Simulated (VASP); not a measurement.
Consider the following.

```
CELL_PARAMETERS angstrom
      4.49393     0.00000     0.00000
      0.00000     4.49393     0.00000
      0.00000     0.00000     3.17374
ATOMIC_POSITIONS crystal
  Ir 0.00000 0.00000 0.00000
  Ir 0.50000 0.50000 0.50000
  O  0.30884 0.30884 0.00000
  O  0.80884 0.19116 0.50000
  O  0.19116 0.80884 0.50000
  O  0.69116 0.69116 0.00000
```

The numbers are results of MS2 meta-GGA, VASP's PBE PAW potentials (set 64) (plane waves; VASP), not measurements. Run with 520 eV cut-off, 8×8×11 Γ-centred mesh, tetrahedra with Blöchl corrections, potentials Ir O.

Give the energies of bands 11 to 24 at the high-symmetry points, in eV from the Fermi level.

```json
[
 {"band": "11", "Γ": "-4.94", "X": "-6.26", "M": "-5.30", "Z": "-5.67", "R": "-5.51", "A": "-5.64"},
 {"band": "12", "Γ": "-4.94", "X": "-6.26", "M": "-5.30", "Z": "-5.67", "R": "-5.51", "A": "-5.64"},
 {"band": "13", "Γ": "-3.58", "X": "-5.25", "M": "-4.35", "Z": "-5.59", "R": "-5.13", "A": "-4.39"},
 {"band": "14", "Γ": "-2.94", "X": "-5.25", "M": "-4.35", "Z": "-5.59", "R": "-5.13", "A": "-4.39"},
 {"band": "15", "Γ": "-2.94", "X": "-3.23", "M": "-3.57", "Z": "-4.04", "R": "-3.42", "A": "-3.26"},
 {"band": "16", "Γ": "-2.66", "X": "-3.23", "M": "-3.57", "Z": "-4.04", "R": "-3.42", "A": "-3.26"},
 {"band": "17", "Γ": "-2.44", "X": "-1.70", "M": "-2.54", "Z": "-2.03", "R": "-2.73", "A": "-1.96"},
 {"band": "18", "Γ": "-2.44", "X": "-1.70", "M": "-2.54", "Z": "-2.03", "R": "-2.73", "A": "-1.96"},
 {"band": "19", "Γ": "-2.39", "X": "-1.32", "M": "-2.40", "Z": "-0.67", "R": "-1.93", "A": "-1.20"},
 {"band": "20", "Γ": "-2.31", "X": "-1.32", "M": "-2.40", "Z": "-0.67", "R": "-1.93", "A": "-1.20"},
 {"band": "21", "Γ": "-2.22", "X": "-0.28", "M": "0.21", "Z": "0.24", "R": "0.55", "A": "-0.51"},
 {"band": "22", "Γ": "0.96", "X": "-0.28", "M": "0.21", "Z": "0.24", "R": "0.55", "A": "-0.51"},
 {"band": "23", "Γ": "1.27", "X": "3.92", "M": "2.71", "Z": "2.55", "R": "1.36", "A": "2.50"},
 {"band": "24", "Γ": "4.34", "X": "3.93", "M": "2.71", "Z": "2.55", "R": "1.36", "A": "2.50"}
]
```

It has no gap at this level: it comes out as a metal or semimetal.

The compound is IrO2 in the rutile structure. It was relaxed first.
